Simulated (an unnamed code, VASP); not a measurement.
## Cross-check of MoS2 between VASP and the unnamed code

Wanted: the spread between two codes on one cell, functional and k mesh. The cell is taken from a series of runs on this material, whose earlier steps may have relaxed, scaled, displaced or heated it; both programs get it as it stands.

Main program and level: unnamed code; plane waves, with VASP 6.6.1 beside it; PBEsol.

## (1) The starting structure

The cell holds 6 atoms: 2 Mo and 4 S. Its edges and angles: a = 3.113 Å, b = 5.391 Å, c = 29.504 Å, α = 90.0°, β = 90.0°, γ = 90.0°. It derives from MoS2. Vacuum lies along c.

Structure file:

```xyz
6
Lattice="3.1127 0.0000 0.0000 0.0000 5.3914 0.0000 0.0000 0.0000 29.5040" Properties=species:S:1:pos:R:3
Mo    1.5564    2.7357   10.0008
Mo    0.0000    5.3514    9.9992
S     0.0000    1.7962   11.5896
S     1.5564    4.4938   11.6217
S     1.5564    0.8995    8.4104
S     0.0000    3.5934    8.3783
```

## (2) VASP: single point, PBEsol, pair 1

A single point takes one fixed geometry, so differences don't come from the geometry; what else differs is listed under the comparison.

Lines of VASP's logs that name or quote its potential files are left out.

INCAR

```
SYSTEM = MoS2
PREC = Accurate
ENCUT = 400
EDIFF = 1E-06
NELM = 120
ISMEAR = 1
SIGMA = 0.2
LREAL = .FALSE.
ALGO = Normal
GGA = PS
NBANDS = 32
LASPH = .TRUE.
LORBIT = 11
LWAVE = .FALSE.
LCHARG = .FALSE.
ISIF = 2
LDIPOL = .TRUE.
IDIPOL = 3
DIPOL = 0.5 0.5 0.339
LVHAR = .TRUE.
GGA_COMPAT = .FALSE.
NELMDL = -8
KPAR = 2
```

POSCAR

```
MoS2
1.0
    3.1127453568      0.0000000000      0.0000000000
   -0.0000000001      5.3914331090      0.0000000000
    0.0000000000      0.0000000000     29.5040000000
Mo S
2 4
Direct
    0.5000000000      0.5074176983      0.3389641662
    0.0000000000      0.9925823017      0.3389100204
    0.0000000000      0.3331665395      0.3928134279
    0.5000000000      0.8335001271      0.3939025406
    0.5000000000      0.1668334605      0.2850607587
    0.0000000000      0.6664998729      0.2839716460
```

KPOINTS

```
Automatic mesh
0
Gamma
12 8 1
0 0 0
```

The projector-augmented-wave data sets are Mo_sv and S (PBE family, release 64).

Run with:

```sh
> mpirun -np 2 vasp_std
```

Numbers of over 12 decimals in the logs are rounded to 6 here.

Log:

```text
[banner, memory and clock lines left out]
running    2 mpi-ranks, on    1 nodes
 distrk:  each k-point on    1 cores,    2 groups
 distr:  one band on    1 cores,    1 groups

 POSCAR found type information on POSCAR MoS
 POSCAR found :  2 types and       6 ions
|                                                                             |
|               ----> ADVICE to this user running VASP <----                  |
|                                                                             |
|     You enforced a specific xc type in the INCAR file but a different       |
|     [... a line on the potential file left out ...]
|     I HOPE YOU KNOW WHAT YOU ARE DOING!                                     |
|                                                                             |

 LDA part: xc-table for (Slater+PW92), standard interpolation
 POSCAR, INCAR and KPOINTS ok, starting setup
 FFT: planning ... GRIDC
 FFT: planning ... GRID_SOFT
 FFT: planning ... GRID
 WAVECAR not read
 entering main loop
       N       E                     dE             d eps       ncg     rms          rms(c)
DAV:   1     0.375233671529E+03    0.37523E+03   -0.22896E+04  3120   0.101E+03
DAV:   2    -0.898812302508E+01   -0.38422E+03   -0.37761E+03  3176   0.258E+02
DAV:   3    -0.472615519342E+02   -0.38273E+02   -0.37879E+02  2752   0.778E+01
DAV:   4    -0.481653835533E+02   -0.90383E+00   -0.89698E+00  2872   0.132E+01
DAV:   5    -0.481905309592E+02   -0.25147E-01   -0.25122E-01  2936   0.205E+00
DAV:   6    -0.481912853361E+02   -0.75438E-03   -0.75421E-03  2920   0.340E-01
DAV:   7    -0.481913152149E+02   -0.29879E-04   -0.29874E-04  3000   0.617E-02
DAV:   8    -0.481913167978E+02   -0.15828E-05   -0.15826E-05  2392   0.120E-02    0.353E+01
DAV:   9    -0.463445425480E+02    0.18468E+01   -0.21059E+01  2432   0.253E+01    0.139E+01
DAV:  10    -0.461309491801E+02    0.21359E+00   -0.16214E+01  2528   0.204E+01    0.992E+00
DAV:  11    -0.451758946347E+02    0.95505E+00   -0.34794E+00  2576   0.100E+01    0.338E+00
DAV:  12    -0.452046747463E+02   -0.28780E-01   -0.36065E-01  3016   0.277E+00    0.156E+00
DAV:  13    -0.451787931396E+02    0.25882E-01   -0.10304E-01  2592   0.174E+00    0.332E-01
DAV:  14    -0.451775610332E+02    0.12321E-02   -0.55094E-03  2744   0.389E-01    0.159E-01
[...]
DAV:  21    -0.451782119681E+02   -0.56266E-04   -0.22134E-06  1984   0.446E-03    0.287E-03
DAV:  22    -0.451782553525E+02   -0.43384E-04   -0.18979E-06  1976   0.403E-03    0.345E-03
DAV:  23    -0.451782758252E+02   -0.20473E-04   -0.77826E-07  1776   0.363E-03    0.162E-03
DAV:  24    -0.451782904859E+02   -0.14661E-04   -0.44844E-07  1664   0.179E-03    0.815E-04
DAV:  25    -0.451782975542E+02   -0.70682E-05   -0.27406E-07  1592   0.176E-03    0.678E-04
DAV:  26    -0.451783005279E+02   -0.29737E-05   -0.71989E-08  1592   0.849E-04    0.333E-04
DAV:  27    -0.451783023402E+02   -0.18123E-05   -0.57271E-08  1552   0.533E-04    0.173E-04
DAV:  28    -0.451783029489E+02   -0.60870E-06   -0.13866E-08  1416   0.353E-04
   1 F= -.45178303E+02 E0= -.45178771E+02  d E =0.140453E-02
```

From OUTCAR (step 2):

```text
ion  position               nearest neighbor table
   1  0.500  0.507  0.339-   4 2.39   6 2.41   6 2.41   3 2.41   3 2.41   5 2.43   2 3.04   2 3.04
                             2 3.18   2 3.18
   2  0.000  0.993  0.339-   6 2.39   4 2.41   4 2.41   5 2.41   5 2.41   3 2.43   1 3.04   1 3.04
                             1 3.18   1 3.18
   3  0.000  0.333  0.393-   1 2.41   1 2.41   2 2.43
   4  0.500  0.834  0.394-   1 2.39   2 2.41   2 2.41
   5  0.500  0.167  0.285-   2 2.41   2 2.41   1 2.43
   6  0.000  0.666  0.284-   2 2.39   1 2.41   1 2.41

  LATTYP: Found a simple orthorhombic cell.
 ALAT       =     3.1127453568
 B/A-ratio  =     1.7320508076
 C/A-ratio  =     9.4784496058

 Subroutine GETGRP returns: Found  4 space group operations
 (whereof  2 operations were pure point group operations)

The static configuration has the point symmetry C_1h.
 The point group associated with its full space group is C_2h.

 Found     35 irreducible k-points:

   k-points           NKPTS =     35   k-points in BZ     NKDIM =     35   number of bands    NBANDS=     32

   dimension x,y,z NGX =    20 NGY =   36 NGZ =  192
   dimension x,y,z NGXF=    40 NGYF=   72 NGZF=  384

   ENCUT  =  400.0 eV  29.40 Ry    5.42 a.u.   5.08  8.79 48.11*2*pi/ulx,y,z

   NELECT =      52.0000    total number of electrons

 k-points in reciprocal lattice and weights: Automatic mesh
   0.00000000  0.00000000  0.00000000       0.010
   0.08333333 -0.00000000  0.00000000       0.021
   0.16666667 -0.00000000  0.00000000       0.021
   0.25000000  0.00000000  0.00000000       0.021
   0.33333333 -0.00000000  0.00000000       0.021
   0.41666667  0.00000000  0.00000000       0.021
   0.50000000  0.00000000  0.00000000       0.010
   0.00000000  0.12500000  0.00000000       0.021
   0.08333333  0.12500000  0.00000000       0.042
[...]
0.41666667  0.50000000  0.00000000       0.021
   0.50000000  0.50000000  0.00000000       0.010

 dipolmoment           0.000000      0.000000      0.000002 electrons x Angstroem

 average (electrostatic) potential at core
       1 -84.5128       2 -84.5128       3 -94.4733       4 -94.5259       5 -94.4733
       6 -94.5259

 E-fermi :  -2.3615

 k-point     1 :       0.0000    0.0000    0.0000
  band No.  band energies     occupation
    ...
     24      -3.5521      2.00000
     25      -3.1826      2.00000
     26      -3.1629      2.00000
     27      -2.3097      0.57746
     28      -2.3082      0.56619
     29      -0.9184     -0.00000
     30      -0.3896     -0.00000
     31       0.9930     -0.00000
     32       1.0048     -0.00000

 k-point     2 :       0.0833   -0.0000    0.0000
  band No.  band energies     occupation
    ...
     22      -5.1059      2.00000
     23      -3.7389      2.00000
     24      -3.5608      2.00000
     25      -3.5044      2.00000
     26      -3.4038      2.00000
     27      -2.1806     -0.02435
     28      -2.0574     -0.05342
     29      -0.9868     -0.00000
     30      -0.4365     -0.00000
     31       0.7048     -0.00000
    ...

 k-point     3 :       0.1667   -0.0000    0.0000
  band No.  band energies     occupation
    ...
     22      -4.9551      2.00000
     23      -4.5951      2.00000
     24      -4.0205      2.00000
     25      -3.4354      2.00000
     26      -3.0731      2.00001
     27      -1.9241     -0.00834
     28      -1.8768     -0.00324
     29      -1.1366     -0.00000
     30      -0.6084     -0.00000
     31       0.3164     -0.00000
    ...

  Total       -0.2961326      0.0307203     -0.2351403     -0.0000000      0.0165956     -0.0000000
  in kB       -0.9582262      0.0994048     -0.7608672     -0.0000000      0.0537001     -0.0000000
  external PRESSURE =      -0.5398962 kB  Pullay stress =       0.0000000 kB

  energy-cutoff  :      400.00
  volume of cell :      495.14
      direct lattice vectors                 reciprocal lattice vectors
     3.112745357  0.000000000  0.000000000     0.321259816  0.000000000  0.000000000
    -0.000000000  5.391433109  0.000000000     0.000000000  0.185479441  0.000000000
     0.000000000  0.000000000 29.504000000     0.000000000  0.000000000  0.033893709

 POSITION                                       TOTAL-FORCE (eV/Angst)
 -----------------------------------------------------------------------------------
      1.55637      2.73571     10.00080        -0.000000      0.844176      0.011330
     -0.00000      5.35144      9.99920         0.000000     -0.844176     -0.011330
     -0.00000      1.79625     11.58957         0.000000     -0.010241     -0.133929
      1.55637      4.49376     11.62170        -0.000000      0.014719      0.128663
      1.55637      0.89947      8.41043        -0.000000      0.010241      0.133929
     -0.00000      3.59339      8.37830         0.000000     -0.014719     -0.128663
 -----------------------------------------------------------------------------------
    total drift:                                0.000000      0.000002      0.000257

  FREE ENERGIE OF THE ION-ELECTRON SYSTEM (eV)
  ---------------------------------------------------
  free  energy   TOTEN  =       -45.1783029489 eV

  energy  without entropy=      -45.1797074824  energy(sigma->0) =      -45.17877113

 vacuum level on the upper side and lower side of the slab         2.756         2.756

 total charge
# of ion       s       p       d       tot
------------------------------------------
    1        2.298   6.228   3.960  12.486
    2        2.298   6.228   3.960  12.486
    3        1.361   2.305   0.000   3.666
    4        1.362   2.301   0.000   3.664
    5        1.361   2.305   0.000   3.666
    6        1.362   2.301   0.000   3.664
--------------------------------------------------
tot         10.042  21.668   7.920  39.631

[... 3 further parts left out ...]
```

The run ends at a pressure of -0.05 GPa, with forces up to 0.84 eV/Å.

## (3) the unnamed code: single point, PBEsol, pair 1

The unnamed code runs on its PAW soft_1 files.

The same cell, functional, mesh and smearing now go to the unnamed code, which takes its cutoff from its data sets.

input.yaml

```yaml
crystal:
  lattice:
    - [3.1127453568, 0.0, 0.0]
    - [-1.0e-10, 5.391433109, 0.0]
    - [0.0, 0.0, 29.504]
  atoms:
    - { symbol: Mo, position: [0.5, 0.5074176983, 0.3389641662] }
    - { symbol: Mo, position: [0.0, -0.0074176983, 0.3389100204] }
    - { symbol: S, position: [0.0, 0.3331665395, 0.3928134279] }
    - { symbol: S, position: [0.5, 0.8335001271, 0.3939025406] }
    - { symbol: S, position: [0.5, 0.1668334605, 0.2850607587] }
    - { symbol: S, position: [1.0, 0.6664998729, 0.283971646] }
  periodic: [true, true, false]
kpoints:
  mp_grid: { grid: [12, 8, 1] }
hamiltonian:
  xc: pbesol
  pseudopotentials: { kind: paw, paw: { folder: soft_1 }, xc_functional: pbe }
scf:
  occupations: { method: methfessel_paxton, width: 0.2 }
output:
  forces: true
  stress: true
  eigenvalues: true
```

Run with:

```sh
> dft run input.yaml --threads 4 --pin off --max-ram 16384MiB --backend cpu --events-out ev --progress --plain --runs-dir out
```

Log:

```text
Engine: dft, aarch64-unknown-linux-gnu
Pseudopotentials: kind: paw
Pseudopotential: Mo, paw, valence charge 14, recommended cutoff 420 eV (normal), soft_1/Mo.paw
Pseudopotential: S, paw, valence charge 6, recommended cutoff 420 eV (normal), soft_1/S.paw
Functional definition: PBEsol
  exchange = pbesol_x
  correlation = pbesol_c
Crystal: 6 atoms, lattice volume = 495.141 Å³
Basis set: ecut = 420 eV, 9683 PW (Γ), exchange–correlation on 48×80×400 points (8 copies of the dense FFT grid, shifted against one another)
Bands: 32, of which v1, the nominal top of the filled ones, is band 26 counted from 1 (25 counted from 0)
Symmetry: 4 space group operations
Space group: P21/m (ITA 11), of the structure as read, at distance tolerance 7.9e-5 Å
k-points: 35 of 96
Non-local potential: Mo, projectors of the file, l = 0: 3, l = 1: 2, l = 2: 2, l = 3: 1
Non-local potential: S, projectors of the file, l = 0: 2, l = 1: 2, l = 2: 1
PAW form: soft (Blöchl's): semilocal exchange-correlation on the pseudo side does not see the compensation charge
PAW frozen core: Mo, regenerated for the run's functional, and the local potential with it (the file was generated under x = pbe(κ = 0.804, μ = 0.219515), c = pbe(β = 0.066725))
PAW frozen core: S, regenerated for the run's functional, and the local potential with it (the file was generated under x = pbe(κ = 0.804, μ = 0.219515), c = pbe(β = 0.066725))
PAW one-centre angular grid: Mo, 590 points (default); XC on 64 Gauss nodes
PAW one-centre angular grid: S, 110 points (default); XC on 64 Gauss nodes
Initial density: superposition of atomic densities (neutral atoms: chi_scale 0, normalization atom)
Initial wavefunctions: pseudopotential atomic-orbital guess
Functional: x = pbesol(κ = 0.804, μ = 0.123457), c = pbesol(β = 0.046)
SCF iter   1: F=—  HF=-13341.630425 eV  |F-HF|=—  |Δ(HF+E_count)|=         —  Δρ=4.08e-2  dr2=1.32e1  ethr=3.10e-3  ⟨swp⟩=15.3  Hψ=9271  notcnv=0
preconditioner: auto → LDOS  [metal: Δε(μ)=0.061 eV  Ē_g=8.334 eV  σ=0.200 eV  W_gap=0.25  n_scr=42 (ndim 8)  ℏωp=10.0 eV  f_vac=0.753  D(μ)=2.77/eV (n_scr^D=8)  β→1.0]
SCF iter   2: F=—  HF=-13339.797679 eV  |F-HF|=—  |Δ(HF+E_count)|=    1.83e0  S|Δr|=    0.00e0  Δρ=2.81e-2  dr2=4.66e0  ethr=3.10e-3  ⟨swp⟩=5.0  Hψ=3879  notcnv=0  defer=18
SCF iter   3: F=—  HF=-13338.719796 eV  |F-HF|=—  |Δ(HF+E_count)|=    1.08e0  S|Δr|=    0.00e0  Δρ=4.85e-3  dr2=1.79e-1  ethr=3.10e-3  ⟨swp⟩=3.9  Hψ=3257  notcnv=0  defer=16
SCF iter   4: F=—  HF=-13338.686945 eV  |F-HF|=—  |Δ(HF+E_count)|=   3.29e-2  S|Δr|=    0.00e0  Δρ=1.13e-3  dr2=1.24e-2  ethr=3.44e-4  ⟨swp⟩=3.9  Hψ=2875  notcnv=0  defer=11
SCF iter   5: F=—  HF=-13338.684208 eV  |F-HF|=—  |Δ(HF+E_count)|=   2.74e-3  S|Δr|=    0.00e0  Δρ=3.47e-4  dr2=4.15e-4  ethr=2.38e-5  ⟨swp⟩=3.4  Hψ=2736  notcnv=0  defer=11
SCF iter   6: F=—  HF=-13338.684458 eV  |F-HF|=—  |Δ(HF+E_count)|=   2.49e-4  S|Δr|=    0.00e0  Δρ=9.76e-5  dr2=4.41e-5  ethr=7.99e-7  ⟨swp⟩=3.7  Hψ=2774  notcnv=0  defer=11
SCF iter   7: F=—  HF=-13338.684352 eV  |F-HF|=—  |Δ(HF+E_count)|=   1.06e-4  S|Δr|=    0.00e0  Δρ=3.18e-5  dr2=3.54e-6  ethr=8.48e-8  ⟨swp⟩=3.0  Hψ=2326  notcnv=0  defer=11
SCF iter   8: F=—  HF=-13338.684359 eV  |F-HF|=—  |Δ(HF+E_count)|=   7.46e-6  S|Δr|=    0.00e0  Δρ=7.97e-6  dr2=2.89e-7  ethr=6.80e-9  ⟨swp⟩=3.7  Hψ=2711  notcnv=0  defer=11
SCF iter   9: F=-13338.684360 eV  HF=-13338.684360 eV  |F-HF|=8.00e-8  |Δ(HF+E_count)|=   7.06e-7  S|Δr|=    0.00e0  Δρ=2.23e-6  dr2=2.63e-8  ethr=1.92e-10  ⟨swp⟩=15.7  Hψ=8082  notcnv=0
SCF 1 converged in 9 iterations: F = -13338.684360 eV  dr2 = 2.63e-8
  greatest PAW one-centre occupation: 0.999 electrons in one spin orbital (limit 2), on the Mo atom at site 1 (counted from 0), in its partial waves of l = 0
SCF converged after 9 iterations
Stability not checked: this state was not tested for a lower state beside it, because cold or Methfessel-Paxton smearing, or corrected tetrahedra, fill the levels in a way that the test cannot read (fill_not_monotonic; see scf.lower_state_search)
Free energy (F): -13338.684360 eV
Harris-Foulkes:  -13338.684360 eV  (|F-HF|=8.00e-8)
Internal energy: -13338.685770 eV  (E = F + TS)
E sigma→0 (E₀):  -13338.684712 eV
Entropy (-TS):   0.001411 eV (0.235 meV/atom)
Fermi energy:    -5.142345 eV
Step filling:    the computed levels leave a gap of 0.0288 eV = 0.1 smearing widths at the electron count; against every level under it full and every level over it empty, smearing changes F+E_penalty+E_count by -0.492 meV and its σ→0 estimate by -0.845 meV
--- Per-component energies (eV) ---
  E_band       = -1154.343314
  E_kinetic    = 1268.432655
  E_local      = -89852.054228  (includes V_loc(G=0)·N_el)
  E_nonlocal   = 438.805517
  E_hartree    = 44059.734921
  E_xc         = -702.790155
  E_vxc        = -769.174059  (∫ρ·V_xc dr)
  E_paw        = -8677.368914  (= ΣΔE_a)
  E_vpaw       = -359.838706  (= ΣTr[D̂ρ^β])
  E_aug_tail   = 0.000085  (compensation charges beyond the density's cutoff)
  E_ewald      = 40125.887950
  E_core_change = 0.666397  (= ΣΔE_core)
  E_smearing   = 0.001411  (= −TS)
  E_closure    = 0.000000  (closes the sum)
  Σ components = -13338.684360   (vs F -13338.684360, Δ=0.00e0)
--- Forces (eV/Å), atoms counted from 1 ---
  atom   1  Mo    -0.00000000     0.84162316     0.00983990
  atom   2  Mo     0.00000000    -0.84162316    -0.00983990
  atom   3  S      0.00000000    -0.01120993    -0.14099611
  atom   4  S     -0.00000000     0.01539440     0.12353928
  atom   5  S     -0.00000000     0.01120993     0.14099611
  atom   6  S      0.00000000    -0.01539440    -0.12353928
  max |Σ_I F_I| component: 0.00e0 eV/Å
--- 2D stress c σ (N/m, compression-positive) ---
       -0.126384      -0.000000       0.000000
       -0.000000       0.179284       0.000000
        0.000000       0.000000       0.000000
  P = ½ c Tr σ = 0.0264 N/m
--- Band table (eV; the first three rows and the last of 35) ---
  k-point 0: bands = [... 22 lower, -6.5638, -6.3295, -5.9707, -5.9511, -5.0877, -5.0861, -3.7056, -3.1775, ... 2 higher]
  k-point 1: bands = [... 22 lower, -6.5944, -6.4477, -6.2067, -6.1992, -5.0077, -4.8715, -3.7654, -3.3699, ... 2 higher]
  k-point 2: bands = [... 22 lower, -7.1192, -6.6921, -6.5859, -6.2853, -4.9024, -4.5585, -3.8870, -3.7928, ... 2 higher]
  k-point 34: bands = [... 22 lower, -7.4266, -7.4266, -6.5732, -6.5732, -3.7199, -3.7199, -3.1717, -3.1717, ... 2 higher]
```

It took 12 s on 4 threads of Arm Neoverse V1, shared host; peak memory 1 GiB.

In the SCF lines HF is the Harris–Foulkes energy and dr2 the Hartree energy of the density residual, in eV; the loop may stop once dr2 is under the threshold and the program's other checks hold. Hψ counts applications of the Hamiltonian.

## (4) Comparison

Known differences besides the potentials themselves: the unnamed code cuts the interaction across the vacuum, VASP repeats the sheet with a dipole correction (LDIPOL); the cutoff is 420 eV in the unnamed code and 400 eV in VASP; the unnamed code makes its cores anew for this functional, VASP keeps those of its PBE data sets. Total energies have different zeros and are not compared.

Forces (eV/Å; atoms numbered as in POSCAR):

| atom | unnamed code x, y, z | VASP x, y, z |
| --- | --- | --- |
| Mo1 | 0.000, 0.842, 0.010 | 0.000, 0.844, 0.011 |
| Mo2 | 0.000, -0.842, -0.010 | 0.000, -0.844, -0.011 |
| S3 | 0.000, -0.011, -0.141 | 0.000, -0.010, -0.134 |
| S4 | 0.000, 0.015, 0.124 | 0.000, 0.015, 0.129 |
| S5 | 0.000, 0.011, 0.141 | 0.000, 0.010, 0.134 |
| S6 | 0.000, -0.015, -0.124 | 0.000, -0.015, -0.129 |

The forces differ by 3.1 meV/Å r.m.s., which is 1.1 % of the r.m.s. force of 0.288 eV/Å (both taken over all components). Where the cell holds vacuum, a pressure given here is an average over it and none of the material.

## (5) the unnamed code: single point, PBEsol, pair 2

A single point takes one fixed geometry, so differences don't come from the geometry; what else differs is listed under the comparison.

The cell is taken from a series of runs on this material, whose earlier steps may have relaxed, scaled, displaced or heated it; both programs get it as it stands.

input.yaml, the sections that differ from step 3:

```yaml
crystal:
  lattice:
    - [3.1127453568, 0.0, 0.0]
    - [-1.0e-10, 5.391433109, 0.0]
    - [0.0, 0.0, 29.504]
  atoms:
    - { symbol: Mo, position: [0.5, 0.5148353965, 0.3389912391] }
    - { symbol: Mo, position: [0.0, -0.0148353965, 0.3388829475] }
    - { symbol: S, position: [0.0, 0.3329997457, 0.3922688716] }
    - { symbol: S, position: [0.5, 0.833666921, 0.394447097] }
    - { symbol: S, position: [0.5, 0.1670002543, 0.285605315] }
    - { symbol: S, position: [1.0, 0.666333079, 0.2834270896] }
  periodic: [true, true, false]
# kpoints, hamiltonian, scf, output: as in step 3
```

Log:

```text
[...]
Crystal: 6 atoms, lattice volume = 495.141 Å³
Basis set: ecut = 420 eV, 9683 PW (Γ), exchange–correlation on 48×80×400 points (8 copies of the dense FFT grid, shifted against one another)
Bands: 32, of which v1, the nominal top of the filled ones, is band 26 counted from 1 (25 counted from 0)
Symmetry: 4 space group operations
[...]
k-points: 35 of 96
[...]
k-point 0: bands = [... 22 lower, -6.5658, -6.3459, -5.9658, -5.8912, -5.1162, -5.1063, -3.6337, -3.1867, ... 2 higher]
  k-point 1: bands = [... 22 lower, -6.5967, -6.4350, -6.1968, -6.1751, -5.0346, -4.9079, -3.6851, -3.3649, ... 2 higher]
  k-point 2: bands = [... 22 lower, -7.0572, -6.6997, -6.5627, -6.2942, -4.9533, -4.6465, -3.7670, -3.7472, ... 2 higher]
  k-point 34: bands = [... 22 lower, -7.4116, -7.4116, -6.6017, -6.6017, -3.6929, -3.6929, -3.1569, -3.1569, ... 2 higher]
[key lines of the parts left out:]
SCF converged after 10 iterations
Free energy (F): -13338.772574 eV
Fermi energy:    -5.244919 eV
P = ½ c Tr σ = 0.1492 N/m
```

It took 13 s on 4 threads of Arm Neoverse V1, shared host; peak memory 1 GiB.

(Part 1 of 2 ends here.)

[Lines on the potential files, build, host, timing and source positions are cut from VASP's logs without a mark.]

[Logs are printed without paths, hosts, clocks, repeated set-up lines and the standing remarks that a program may print on its own settings, such as how far it seeks lower states.]

[Hosts, paths, dates, database ids (printed as entryN), source tags and the programs' standing remarks are cut or masked in the printed files.]

[VASP runs that did not converge can be left out without a line of their own.]
